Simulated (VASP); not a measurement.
Output of a VASP run:

OUTCAR:
```
 ion  position               nearest neighbor table
   1  0.250  0.250  0.250-   3 3.20   3 3.20   3 3.20   3 3.20   2 3.69   2 3.69   2 3.69   2 3.69
                             2 3.69   2 3.69
   2  0.750  0.750  0.750-   3 3.20   3 3.20   3 3.20   3 3.20   1 3.69   1 3.69   1 3.69   1 3.69
                             1 3.69   1 3.69
   3  0.000  0.000  0.000-   2 3.20   2 3.20   2 3.20   1 3.20   2 3.20   1 3.20   1 3.20   1 3.20
  LATTYP: Found a face centered cubic cell.
 ALAT       =     7.3789691574
 Subroutine PRICEL returns:
 Original cell was already a primitive cell.
 Subroutine GETGRP returns: Found 48 space group operations
The static configuration has the point symmetry O_h .
The dynamic configuration has the point symmetry O_h .
 Subroutine INISYM returns: Found 48 space group operations
 Subroutine IBZKPT returns following result:
 Found     16 irreducible k-points:

 Following reciprocal coordinates:
            Coordinates               Weight
  0.000000  0.000000  0.000000      1.000000
  0.166667  0.000000  0.000000      8.000000
  0.333333  0.000000  0.000000      8.000000
  0.500000  0.000000  0.000000      4.000000
  0.166667  0.166667  0.000000      6.000000
  0.333333  0.166667  0.000000     24.000000
  0.500000  0.166667  0.000000     24.000000
 -0.333333  0.166667  0.000000     24.000000
 -0.166667  0.166667  0.000000     12.000000
  0.333333  0.333333  0.000000      6.000000
  0.500000  0.333333  0.000000     24.000000
 -0.333333  0.333333  0.000000     12.000000
  0.500000  0.500000  0.000000      3.000000
  0.500000  0.333333  0.166667     24.000000
 -0.333333  0.333333  0.166667     24.000000
 -0.333333  0.500000  0.166667     12.000000
   k-points           NKPTS =     16   k-points in BZ     NKDIM =     16   number of bands    NBANDS=     16
   number of dos      NEDOS =    601   number of ions     NIONS =      3
   total plane-waves  NPLWV =  64000
   dimension x,y,z NGX =    40 NGY =   40 NGZ =   40
   dimension x,y,z NGXF=    80 NGYF=   80 NGZF=   80
   ions per type =               2   1
   PREC   = accura    normal or accurate (medium, high low for compatibility)
   ISTART =      0    job   : 0-new  1-cont  2-samecut
   ICHARG =      2    charge: 1-file 2-atom 10-const
   ISPIN  =      1    spin polarized calculation?
   LNONCOLLINEAR =      F non collinear calculations
   LSORBIT =      F    spin-orbit coupling
   INIWAV =      1    electr: 0-lowe 1-rand  2-diag
   ENCUT  =  520.0 eV  38.22 Ry    6.18 a.u.   9.70  9.70  9.70*2*pi/ulx,y,z
   NELM   =    100;   NELMIN=  2; NELMDL= -5     # of ELM steps
   EDIFF  = 0.1E-06   stopping-criterion for ELM
   LREAL  =      F    real-space projection
   NLSPLINE    = F    spline interpolate recip. space projectors
   LMAXMIX     =    2 max onsite mixed and CHGCAR
   VOSKOWN=      0    Vosko Wilk Nusair interpolation
   EDIFFG = 0.1E-05   stopping-criterion for IOM
   NSW    =      0    number of steps for IOM
   NBLOCK =      1;   KBLOCK =      1    inner block; outer block
   IBRION =     -1    ionic relax: 0-MD 1-quasi-New 2-CG
   NFREE  =      0    steps in history (QN), initial steepest desc. (CG)
   ISIF   =      2    stress and relaxation
   ISYM   =      2    0-nonsym 1-usesym 2-fastsym
   TEIN   =    0.0    initial temperature
   TEBEG  =    0.0;   TEEND  =   0.0 temperature during run
   SMASS  =  -3.00    Nose mass-parameter (am)
   PSTRESS=    0.0 pullay stress
   NELECT =      24.0000    total number of electrons
   EFERMI =   0.00;   METHOD = LEGACY
   ISMEAR =    -5;   SIGMA  =   0.20  broadening in eV -4-tet -1-fermi 0-gaus
   IALGO  =     38    algorithm
   LDIAG  =      T    sub-space diagonalisation (order eigenvalues)
   IMIX   =      4    mixing-type and parameters
     AMIX     =   0.40;   BMIX     =  1.00
     AMIX_MAG =   1.60;   BMIX_MAG =  1.00
     AMIN     =   0.10
   METAGGA = SCAN    functional components
   VOSKOWN =     0    Vosko Wilk Nusair interpolation
   LHFCALC =     F    Hartree Fock is set to
   LHFONE  =     F    Hartree Fock one center treatment
   AEXX    =    0.0000 exact exchange contribution
...
```

### OSZICAR
```
       N       E                     dE             d eps       ncg     rms          rms(c)
DAV:   1     0.131312535935E+03    0.13131E+03   -0.11300E+04   512   0.131E+03
DAV:   2    -0.222388279853E+02   -0.15355E+03   -0.15160E+03   560   0.359E+02
DAV:   3    -0.366746113902E+02   -0.14436E+02   -0.14405E+02   992   0.836E+01
DAV:   4    -0.370814912330E+02   -0.40688E+00   -0.40671E+00   704   0.128E+01
DAV:   5    -0.371002092448E+02   -0.18718E-01   -0.18718E-01   864   0.186E+00    0.506E+00
DAV:   6    -0.314715442453E+02    0.56287E+01   -0.52059E+00   768   0.198E+01    0.413E+00
DAV:   7    -0.296393844909E+02    0.18322E+01   -0.10521E+00   640   0.912E+00    0.317E+00
DAV:   8    -0.297214349527E+02   -0.82050E-01   -0.61546E-01   536   0.687E+00    0.230E+00
DAV:   9    -0.296801811317E+02    0.41254E-01   -0.70483E-01   528   0.688E+00    0.151E+00
DAV:  10    -0.300267047954E+02   -0.34652E+00   -0.48200E-01   512   0.557E+00    0.285E-01
DAV:  11    -0.300755119724E+02   -0.48807E-01   -0.87351E-02   512   0.264E+00    0.280E-01
DAV:  12    -0.300673973870E+02    0.81146E-02   -0.28560E-02   536   0.204E+00    0.762E-02
DAV:  13    -0.300752964104E+02   -0.78990E-02   -0.29500E-02   512   0.223E+00    0.146E-01
DAV:  14    -0.300812445011E+02   -0.59481E-02   -0.71354E-03   512   0.974E-01    0.456E-02
DAV:  15    -0.300806824002E+02    0.56210E-03   -0.52730E-04   688   0.253E-01    0.311E-02
DAV:  16    -0.300817130644E+02   -0.10307E-02   -0.43940E-03   512   0.856E-01    0.148E-02
DAV:  17    -0.300823973669E+02   -0.68430E-03   -0.63943E-04   528   0.325E-01    0.206E-02
DAV:  18    -0.300824871233E+02   -0.89756E-04   -0.31800E-04   528   0.260E-01    0.173E-02
DAV:  19    -0.300825339512E+02   -0.46828E-04   -0.22040E-05   624   0.552E-02    0.923E-03
DAV:  20    -0.300825380861E+02   -0.41349E-05   -0.12074E-05   544   0.529E-02    0.639E-03
DAV:  21    -0.300825449124E+02   -0.68263E-05   -0.59672E-06   560   0.280E-02    0.329E-03
DAV:  22    -0.300825425912E+02    0.23212E-05   -0.74436E-06   536   0.369E-02    0.498E-04
DAV:  23    -0.300825425553E+02    0.35843E-07   -0.23271E-07   592   0.519E-03
   1 F= -.30082543E+02 E0= -.30082543E+02  d E =0.000000E+00
       N       E                     dE             ncg
       N       E                     dE             ncg
       N       E                     dE             ncg
       N       E                     dE             ncg
```

OUTCAR:
```
------------------------ aborting loop because EDIFF is reached ----------------------------------------
  FORCE on cell =-STRESS in cart. coord.  units (eV):
  Direction    XX          YY          ZZ          XY          YZ          ZX
  --------------------------------------------------------------------------------------
  Total        0.0242451      0.0242451      0.0242451      0.0000000      0.0000000      0.0000000
  in kB        0.3867298      0.3867298      0.3867298      0.0000000      0.0000000      0.0000000
  external PRESSURE =       0.3867298 kB  Pullay stress =       0.0000000 kB
  volume of cell :      100.44
      direct lattice vectors                 reciprocal lattice vectors
     0.000000000  3.689484579  3.689484579    -0.135520285  0.135520285  0.135520285
     3.689484579  0.000000000  3.689484579     0.135520285 -0.135520285  0.135520285
     3.689484579  3.689484579  0.000000000     0.135520285  0.135520285 -0.135520285
 POSITION                                       TOTAL-FORCE (eV/Angst)
 -----------------------------------------------------------------------------------
      1.84474      1.84474      1.84474         0.000000      0.000000     -0.000000
      5.53423      5.53423      5.53423        -0.000000     -0.000000      0.000000
      0.00000      0.00000      0.00000         0.000000     -0.000000      0.000000
 -----------------------------------------------------------------------------------
    total drift:                               -0.000000     -0.000000      0.000000
  FREE ENERGIE OF THE ION-ELECTRON SYSTEM (eV)
  ---------------------------------------------------
  free  energy   TOTEN  =       -30.0825425553 eV

  energy  without entropy=      -30.0825425553  energy(sigma->0) =      -30.08254256

 total charge

# of ion       s       p       d       tot
------------------------------------------
    1        1.967   5.658   0.032   7.658
    2        1.967   5.658   0.032   7.658
    3        1.305   2.428   0.000   3.733
--------------------------------------------------
tot          5.238  13.745   0.065  19.048
```
(Selected blocks of OUTCAR.)

### POSCAR
```
K2S
1
    0.0000000000     3.6894845787     3.6894845787
    3.6894845787    -0.0000000000     3.6894845787
    3.6894845787     3.6894845787    -0.0000000000
K S
2 1
Direct
  0.2500000000   0.2500000000   0.2500000000
  0.7500000000   0.7500000000   0.7500000000
  1.0000000000   0.0000000000   1.0000000000
```

Problem. Reconstruct the remaining input files.

Solution. This is not unique; one that fits is the input of the run itself, SCAN meta-GGA, plane waves, VASP's PBE PAW potentials (set 64).

### INCAR
```
! general
SYSTEM =K2S
PREC   =Accurate
ENCUT  =520   ! plane-wave cut-off (eV)
LREAL  =.FALSE.   ! projection in real space or not
LASPH  =.TRUE.

! electronic loop
EDIFF  =1E-7
NELM   =100   ! most electronic steps
ALGO   =Normal   ! blocked Davidson
LMIXTAU=.TRUE.

! smearing
ISMEAR =-5

! functional
METAGGA=SCAN

! ions
ISIF   =2

! output
LWAVE  =.FALSE.
LCHARG =.FALSE.
LORBIT =11
NEDOS  =601   ! DOS grid

! other
LEFG   =.TRUE.
```

### KPOINTS_OPT
```
k-points along high-symmetry lines
10
Line-mode
Reciprocal
  0.000000   0.000000   0.000000 ! GAMMA
  0.500000   0.000000   0.500000 ! X

  0.500000   0.000000   0.500000 ! X
  0.625000   0.250000   0.625000 ! U

  0.375000   0.375000   0.750000 ! K
  0.000000   0.000000   0.000000 ! GAMMA

  0.000000   0.000000   0.000000 ! GAMMA
  0.500000   0.500000   0.500000 ! L

  0.500000   0.500000   0.500000 ! L
  0.500000   0.250000   0.750000 ! W

  0.500000   0.250000   0.750000 ! W
  0.500000   0.000000   0.500000 ! X
```

KPOINTS:
```
Automatic mesh
0
Gamma
6 6 6
0 0 0
```

POTCAR, in this order: K_sv S (PBE.64 set). Program: vasp_std.

The compound is K2S in the antifluorite structure. It was relaxed first.
